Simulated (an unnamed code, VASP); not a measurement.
# Zn (Zn strained to the junction's net) in two plane-wave programs

Wanted: the spread between two codes on one cell, functional and k mesh. The structure shown is the end of the unnamed-code relaxation below.

Main program and level: unnamed code; plane waves, with VASP 6.6.1 beside it; PBE.

## Step 1: Starting point

The structure is hexagonal, space group P6_3/mmc (No. 194). Conventional cell: a = 2.737 Å, b = 2.737 Å, c = 4.577 Å, α = 90.00°, β = 90.00°, γ = 120.00°. Nearest to Zn lie 12 Zn at 2.74 to 2.78 Å.

Structure file:

```cif
data_structure
_symmetry_space_group_name_H-M 'P 1'
_symmetry_Int_Tables_number 1
_cell_length_a 2.7370
_cell_length_b 2.7370
_cell_length_c 4.5774
_cell_angle_alpha 90.000
_cell_angle_beta 90.000
_cell_angle_gamma 120.000
_cell_volume 29.70
loop_
_atom_site_label
_atom_site_type_symbol
_atom_site_fract_x
_atom_site_fract_y
_atom_site_fract_z
_atom_site_occupancy
Zn1 Zn 0.00000 0.00000 0.00000 1
Zn2 Zn 0.33333 0.66667 0.50000 1
```

## Step 2: unnamed code: relaxation, PBE

The unnamed code runs on its default PAW (the set named soft_2) files.

This run makes the geometry at which the two programs are then compared.

input.yaml

```yaml
crystal:
  lattice:
    - [2.737, 0.0, 0.0]
    - [-1.3685, 2.3703115302, 0.0]
    - [0.0, 0.0, 4.8496973684]
  atoms:
    - { symbol: Zn, position: [0.0, 0.0, 0.0] }
    - { symbol: Zn, position: [0.3333333333, 0.6666666667, 0.5] }
kpoints:
  mp_grid: { grid: [18, 18, 6] }
scf:
  occupations: { method: fermi_dirac, width: 0.1 }
  max_iter: 150
hamiltonian:
  xc: pbe
relax:
  f_tol: 0.01
  max_steps: 40
  cell: { fix: [a, b, angles] }
```

Launch:

```bash
dft run input.yaml --threads 4 --pin off --max-ram 12288MiB --backend cpu --events-out ev --progress --plain --runs-dir out
```

Numbers of over 12 decimals in the logs are rounded to 6 here.

What it wrote:

```text
Engine: dft, aarch64-unknown-linux-gnu
Pseudopotentials: kind: paw
Pseudopotential: Zn, paw, valence charge 12, recommended cutoff 420 eV (normal), Zn.paw
Functional definition: PBE
  parameter kappa = 0.804
  parameter beta = 0.066725
  exchange = pbe_x(kappa = kappa, mu = beta*pi^2/3)
  correlation = pbe_c(beta = beta)
Crystal: 2 atoms, lattice volume = 31.463 Å³
Basis set: ecut = 420 eV, 623 PW (Γ), exchange–correlation on 40×40×72 points (8 copies of the dense FFT grid, shifted against one another)
Bands: 16, of which v1, the nominal top of the filled ones, is band 12 counted from 1 (11 counted from 0)
Symmetry: 24 space group operations
Space group: P63/mmc (ITA 194), of the structure as read, at distance tolerance 3.2e-5 Å
k-points: 148 of 1944
Non-local potential: Zn, projectors of the file, l = 0: 2, l = 1: 2, l = 2: 3, l = 3: 1
PAW form: soft (Blöchl's): semilocal exchange-correlation on the pseudo side does not see the compensation charge
PAW one-centre angular grid: Zn, 590 points (default); XC on 64 Gauss nodes
Initial density: superposition of atomic densities (neutral atoms: chi_scale 0, normalization atom), corrected by the library's trained network
Initial wavefunctions: pseudopotential atomic-orbital guess
Functional: x = pbe(κ = 0.804, μ = 0.219515), c = pbe(β = 0.066725)
SCF iter   1: F=—  HF=-6638.035078 eV  |F-HF|=—  |Δ(HF+E_count)|=         —  Δρ=1.45e-3  dr2=3.73e-4  ethr=1.77e-3  ⟨swp⟩=5.0  Hψ=11618  notcnv=0
preconditioner: auto → none  [metal: Δε(μ)=0.013 eV  Ē_g=12.778 eV  σ=0.100 eV  W_gap=0.03  n_scr=4 (ndim 8)  ℏωp=32.4 eV  f_vac=0.000  D(μ)=0.68/eV (n_scr^D=2)  sad-step TF]
SCF iter   2: F=—  HF=-6638.035009 eV  |F-HF|=—  |Δ(HF+E_count)|=   6.93e-5  Δρ=8.88e-4  dr2=1.02e-4  ethr=1.55e-6  ⟨swp⟩=2.1  Hψ=5338  notcnv=0
SCF iter   3: F=—  HF=-6638.034970 eV  |F-HF|=—  |Δ(HF+E_count)|=   3.92e-5  Δρ=3.78e-4  dr2=1.59e-5  ethr=4.25e-7  ⟨swp⟩=2.0  Hψ=3923  notcnv=0
SCF iter   4: F=—  HF=-6638.035001 eV  |F-HF|=—  |Δ(HF+E_count)|=   3.16e-5  Δρ=9.95e-5  dr2=1.64e-6  ethr=6.61e-8  ⟨swp⟩=2.0  Hψ=4163  notcnv=0
iter 5 did not close the SCF: its close was put off for the readings that it lacked (scf_convergence_deferred on its scf_iter line)
SCF iter   5: F=-6638.035002 eV  HF=-6638.035002 eV  |F-HF|=2.27e-8  |Δ(HF+E_count)|=   5.11e-7  Δρ=1.30e-5  dr2=3.08e-8  ethr=6.84e-9  ⟨swp⟩=2.0  Hψ=4152  notcnv=0
SCF iter   6: F=-6638.035002 eV  HF=-6638.035002 eV  |F-HF|=2.73e-11  |Δ(HF+E_count)|=   9.86e-9  Δρ=9.09e-7  dr2=9.93e-11  ethr=1.28e-10  ⟨swp⟩=2.6  Hψ=9312  notcnv=0
SCF 1 converged in 6 iterations: F = -6638.035002 eV  dr2 = 9.93e-11
  greatest PAW one-centre occupation: 0.981 electrons in one spin orbital (limit 2), on the Zn atom at site 1 (counted from 0), in its partial waves of l = 2
relax step   1: F+E_penalty+E_count = -6638.03500200 eV  Δ(F+E_penalty+E_count) = +0.000e0 eV  max|allowed force component| = 2.868e-16 eV/Å  Δτ_max = 0.0000 Å  P = -2.927 GPa  Ω = 31.463 Å³  fix = [a, b, alpha, beta, gamma]  reactions: a -3.636, b -3.636 GPa  (6 SCF iters, dr2 threshold 1.00e-7 eV, accepted)
[...]
relax step   2: F+E_penalty+E_count = -6638.03826700 eV  Δ(F+E_penalty+E_count) = -3.265e-3 eV  max|allowed force component| = 1.480e-16 eV/Å  Δτ_max = 0.0000 Å  P = -2.420 GPa  Ω = 31.141 Å³  energy of the carried Pulay correction = +2.300e-4 eV  fix = [a, b, alpha, beta, gamma]  reactions: a -2.870, b -2.870 GPa  (5 SCF iters, dr2 threshold 2.00e-7 eV, accepted)
[...]
relax step   4: F+E_penalty+E_count = -6638.05020789 eV  Δ(F+E_penalty+E_count) = +3.906e-4 eV  max|allowed force component| = 2.220e-16 eV/Å  Δτ_max = 0.0000 Å  P = -0.019 GPa  Ω = 29.882 Å³  energy of the carried Pulay correction = +1.151e-3 eV  fix = [a, b, alpha, beta, gamma]  (5 SCF iters, dr2 threshold 2.00e-7 eV, rejected (line search))
[...]
relax step   5: F+E_penalty+E_count = -6638.05062516 eV  Δ(F+E_penalty+E_count) = -2.667e-5 eV  max|allowed force component| = 2.776e-16 eV/Å  Δτ_max = 0.0000 Å  P = +0.377 GPa  Ω = 29.712 Å³  energy of the carried Pulay correction = +1.278e-3 eV  fix = [a, b, alpha, beta, gamma]  reactions: a +0.571, b +0.571 GPa  (6 SCF iters, accepted)
[...]
relax step   6: F+E_penalty+E_count = -6638.04954742 eV  Δ(F+E_penalty+E_count) = +1.078e-3 eV  max|allowed force component| = 2.591e-16 eV/Å  Δτ_max = 0.0000 Å  P = +0.354 GPa  Ω = 29.712 Å³  fix = [a, b, alpha, beta, gamma]  reactions: a +0.557, b +0.557 GPa  stress off target by 5.21e-2 GPa on what of the cell is left free  SCF on the basis re-selected at this cell (its energy is not comparable with the rows above)  (6 SCF iters)
[...]
relax step   7: F+E_penalty+E_count = -6638.04956085 eV  Δ(F+E_penalty+E_count) = -1.343e-5 eV  max|allowed force component| = 1.850e-16 eV/Å  Δτ_max = 0.0000 Å  P = +0.393 GPa  Ω = 29.696 Å³  energy of the carried Pulay correction = +1.077e-5 eV  fix = [a, b, alpha, beta, gamma]  reactions: a +0.589, b +0.589 GPa  (4 SCF iters, dr2 threshold 6.78e-9 eV, accepted)
[...]
relax step   8: F+E_penalty+E_count = -6638.04954640 eV  Δ(F+E_penalty+E_count) = +1.444e-5 eV  max|allowed force component| = 2.128e-16 eV/Å  Δτ_max = 0.0000 Å  P = +0.392 GPa  Ω = 29.696 Å³  fix = [a, b, alpha, beta, gamma]  reactions: a +0.589, b +0.589 GPa  stress off target by 1.13e-3 GPa on what of the cell is left free  SCF on the basis re-selected at this cell (its energy is not comparable with the rows above)  (3 SCF iters)
basis re-selected at this cell: Δ(F+E_penalty+E_count) = +1.444e-5 eV, ΔP = -0.000 GPa vs the last step (what re-selecting the basis moved, of the pressure what is left beyond the Pulay correction that the steps carried, after the strain that the cell walked since its last selection, with what the two solves' SCF thresholds leave and, on support functions, any second-order correction that the steps lacked; it is no m [...]
SCF converged after 3 iterations
Free energy (F): -6638.049546 eV
Harris-Foulkes:  -6638.049546 eV  (|F-HF|=1.82e-12)
Internal energy: -6638.032819 eV  (E = F + TS)
E sigma→0 (E₀):  -6638.041183 eV
Entropy (-TS):   -0.016728 eV (-8.364 meV/atom)
Fermi energy:    11.529133 eV
--- Per-component energies (eV) ---
  E_band       = 105.604404
  E_kinetic    = 262.170067
  E_local      = -3030.775684  (includes V_loc(G=0)·N_el)
  E_nonlocal   = 1221.198013
  E_hartree    = 1271.032422
  E_xc         = -275.575558
  E_vxc        = -105.451078  (∫ρ·V_xc dr)
  E_paw        = -3649.678550  (= ΣΔE_a)
  E_vpaw       = -783.600985  (= ΣTr[D̂ρ^β])
  E_aug_tail   = -0.000680  (compensation charges beyond the density's cutoff)
  E_ewald      = -2436.402848
  E_smearing   = -0.016728  (= −TS)
  E_closure    = 0.000000  (closes the sum)
  Σ components = -6638.049546   (vs F -6638.049546, Δ=0.00e0)
--- Forces (eV/Å), atoms counted from 1 ---
  atom   1  Zn     0.00000000    -0.00000000     0.00000000
  atom   2  Zn    -0.00000000     0.00000000    -0.00000000
  max |Σ_I F_I| component: 5.55e-17 eV/Å
--- Stress (GPa, compression-positive) ---
        0.589311      -0.000000      -0.000000
       -0.000000       0.589311       0.000000
       -0.000000       0.000000      -0.001131
  P = ⅓ Tr σ = 0.3925 GPa (3.925 kbar)
--- Relaxed structure (6 steps of the walk, 5 accepted, 2 SCFs on fresh bases) ---
  F+E_penalty+E_count = -6638.04954640 eV   max|allowed force component| = 2.128e-16 eV/Å   (the final SCF, on the basis selected at the relaxed cell)
  cell:  # Å, volume = 29.6961 Å³
    - [2.737000, 0, 0.0]
    - [-1.368500, 2.370312, 0.0]
    - [0.0, 0.0, 4.577409]
  atoms:
    - { symbol: Zn, position: [9.251858539620045e-18, -5.088522196306337e-17, 0.0] }
    - { symbol: Zn, position: [0.333333, 0.666667, 0.5] }
```

It took 7.8 s on 4 threads of Arm Neoverse V1, shared host; peak memory 0.37 GiB.

The column dr2 measures how far the density is from self-consistency, as an energy; F and HF (Harris–Foulkes) agree once it is small.

## Step 3: VASP: single point, PBE

The same cell, functional, mesh and smearing now go to VASP, with its own data sets.

Lines of VASP's logs that name or quote its potential files are left out.

INCAR

```
SYSTEM = Zn
PREC = Accurate
ENCUT = 500
EDIFF = 1E-06
NELM = 120
ISMEAR = -1
SIGMA = 0.1
LREAL = .FALSE.
ALGO = Normal
GGA = PE
NBANDS = 18
LORBIT = 11
LWAVE = .FALSE.
LCHARG = .FALSE.
ISIF = 2
LASPH = .TRUE.
GGA_COMPAT = .FALSE.
```

POSCAR

```
Zn
1.0
    2.7370000000      0.0000000000      0.0000000000
   -1.3685000000      2.3703115302      0.0000000000
    0.0000000000      0.0000000000      4.5774091009
Zn
2
Direct
    0.0000000000      0.0000000000      0.0000000000
    0.3333333333      0.6666666667      0.5000000000
```

KPOINTS

```
Automatic mesh
0
Gamma
18 18 6
0 0 0
```

Potentials, in the order of the species: Zn (PBE family, release 64).

Launch:

```bash
mpirun -np 1 vasp_std
```

What it wrote:

```text
[banner, memory and clock lines left out]
running    1 mpi-ranks, on    1 nodes
 distrk:  each k-point on    1 cores,    1 groups
 distr:  one band on    1 cores,    1 groups

 POSCAR found type information on POSCAR Zn
 POSCAR found :  1 types and       2 ions
 LDA part: xc-table for (Slater+PW92), standard interpolation
 POSCAR, INCAR and KPOINTS ok, starting setup
 FFT: planning ... GRIDC
 FFT: planning ... GRID_SOFT
 FFT: planning ... GRID
 WAVECAR not read
 entering main loop
       N       E                     dE             d eps       ncg     rms          rms(c)
DAV:   1     0.107798481434E+03    0.10780E+03   -0.12467E+04  5472   0.211E+03
DAV:   2     0.185606675307E+01   -0.10594E+03   -0.10308E+03  5360   0.296E+02
DAV:   3    -0.239726409585E+01   -0.42533E+01   -0.42379E+01  5994   0.679E+01
DAV:   4    -0.242038287815E+01   -0.23119E-01   -0.23112E-01  5930   0.506E+00
DAV:   5    -0.242041354788E+01   -0.30670E-04   -0.30670E-04  5720   0.164E-01    0.415E+00
DAV:   6    -0.221870636748E+01    0.20171E+00   -0.85555E-01  5736   0.198E+01    0.315E+00
DAV:   7    -0.220921712482E+01    0.94892E-02   -0.28588E-02  6674   0.293E+00    0.161E+00
DAV:   8    -0.220459684867E+01    0.46203E-02   -0.16271E-03  7158   0.612E-01    0.446E-02
DAV:   9    -0.220459742504E+01   -0.57637E-06   -0.18845E-04  7416   0.182E-01    0.349E-02
DAV:  10    -0.220460081872E+01   -0.33937E-05   -0.20445E-05  5536   0.503E-02    0.370E-03
DAV:  11    -0.220460058579E+01    0.23294E-06   -0.10018E-07  3032   0.571E-03
   1 F= -.22046006E+01 E0= -.21962322E+01  d E =-.167368E-01
```

Parts of OUTCAR (step 3):

```text
ion  position               nearest neighbor table
   1  0.000  0.000  0.000-   2 2.78   2 2.78   2 2.78   2 2.78   2 2.78   2 2.78
   2  0.333  0.667  0.500-   1 2.78   1 2.78   1 2.78   1 2.78   1 2.78   1 2.78

  LATTYP: Found a hexagonal cell.
 ALAT       =     2.7370000000
 C/A-ratio  =     1.6724183781

 Subroutine GETGRP returns: Found 24 space group operations
 (whereof 12 operations were pure point group operations)

The static configuration has the point symmetry D_3h.
 The point group associated with its full space group is D_6h.

 Found    148 irreducible k-points:

   k-points           NKPTS =    148   k-points in BZ     NKDIM =    148   number of bands    NBANDS=     18

   dimension x,y,z NGX =    20 NGY =   20 NGZ =   36
   dimension x,y,z NGXF=    40 NGYF=   40 NGZF=   72

   ENCUT  =  500.0 eV  36.75 Ry    6.06 a.u.   4.99  4.99  8.35*2*pi/ulx,y,z

   NELECT =      24.0000    total number of electrons

 k-points in reciprocal lattice and weights: Automatic mesh
   0.00000000  0.00000000  0.00000000       0.001
   0.05555556 -0.00000000  0.00000000       0.003
   0.11111111 -0.00000000  0.00000000       0.003
   0.16666667 -0.00000000  0.00000000       0.003
   0.22222222  0.00000000  0.00000000       0.003
   0.27777778  0.00000000  0.00000000       0.003
   0.33333333  0.00000000  0.00000000       0.003
   0.38888889 -0.00000000  0.00000000       0.003
   0.44444444  0.00000000  0.00000000       0.003
[...]
0.33333333  0.27777778  0.50000000       0.006
   0.33333333  0.33333333  0.50000000       0.001

 average (electrostatic) potential at core
       1 -36.7599       2 -36.7599

 E-fermi :   3.4006

 k-point     1 :       0.0000    0.0000    0.0000
  band No.  band energies     occupation
    ...
      9      -4.1656      2.00000
     10      -3.8199      2.00000
     11      -3.8198      2.00000
     12       0.0928      2.00000
     13       1.5649      2.00000
     14      18.9131      0.00000
     15      18.9131      0.00000
     16      20.8111      0.00000
     17      20.8112      0.00000
     18      20.9517      0.00000

 k-point     2 :       0.0556   -0.0000    0.0000
  band No.  band energies     occupation
    ...
      9      -4.1753      2.00000
     10      -3.8662      2.00000
     11      -3.8166      2.00000
     12       0.2314      2.00000
     13       1.6140      2.00000
     14      17.4100      0.00000
     15      18.1209      0.00000
     16      19.8398      0.00000
     17      21.0233      0.00000
     18      21.6425      0.00000

 k-point     3 :       0.1111   -0.0000    0.0000
  band No.  band energies     occupation
    ...
      9      -4.2021      2.00000
     10      -3.9759      2.00000
     11      -3.8083      2.00000
     12       0.6252      2.00000
     13       1.7660      2.00000
     14      14.9603      0.00000
     15      16.8920      0.00000
     16      19.0498      0.00000
     17      21.0935      0.00000
     18      21.6425      0.00000

  Total        0.1817095      0.1817095      0.0563189      0.0000000     -0.0000000      0.0000000
  in kB        9.8036583      9.8036583      3.0385399      0.0000000     -0.0000000      0.0000000
  external PRESSURE =       7.5486188 kB  Pullay stress =       0.0000000 kB

  energy-cutoff  :      500.00
  volume of cell :       29.70
      direct lattice vectors                 reciprocal lattice vectors
     2.737000000  0.000000000  0.000000000     0.365363537  0.210942736  0.000000000
    -1.368500000  2.370311530  0.000000000     0.000000000  0.421885473  0.000000000
     0.000000000  0.000000000  4.577409101     0.000000000  0.000000000  0.218464196

 POSITION                                       TOTAL-FORCE (eV/Angst)
 -----------------------------------------------------------------------------------
      0.00000      0.00000      0.00000         0.000000      0.000000      0.000000
     -0.00000      1.58021      2.28870        -0.000000      0.000000      0.000000
 -----------------------------------------------------------------------------------
    total drift:                                0.000005     -0.000003     -0.000000

  FREE ENERGIE OF THE ION-ELECTRON SYSTEM (eV)
  ---------------------------------------------------
  free  energy   TOTEN  =        -2.2046005858 eV

  energy  without entropy=       -2.1878638108  energy(sigma->0) =       -2.19623220

 total charge
# of ion       s       p       d       tot
------------------------------------------
    1        0.588   0.450   9.725  10.763
    2        0.588   0.450   9.725  10.763
--------------------------------------------------
tot          1.177   0.900  19.449  21.526

[... 3 further parts left out ...]
```

The run ends at a pressure of 0.75 GPa.

## Step 4: Differences

Known differences besides the potentials themselves: the cutoff is 420 eV in the unnamed code and 500 eV in VASP; the unnamed code's pressure holds a Pulay correction, VASP's none. Total energies have different zeros and are not compared.

Both answers:

| quantity | unnamed code | VASP | difference |
| --- | --- | --- | --- |
| pressure (GPa) | 0.39 | 0.75 | -0.36 |

## Step 5: What came out

```json
{"difference in pressure (single point, PBE)": "-0.36 GPa"}
```

The difference in pressure is -0.36 GPa (single point, PBE), within the 1 GPa picked in this series as the mark of a large difference. Such differences can come from data sets, numerical settings and the points named under the comparisons, not from the functional's error against experiment.

[Lines on the potential files, build, host, timing and source positions are cut from VASP's logs without a mark.]

[Logs are printed without paths, hosts, clocks, repeated set-up lines and the standing remarks that a program may print on its own settings, such as how far it seeks lower states.]

[Hosts, paths, dates, database ids (printed as entryN), source tags and the programs' standing remarks are cut or masked in the printed files.]

[VASP runs that did not converge can be left out without a line of their own.]
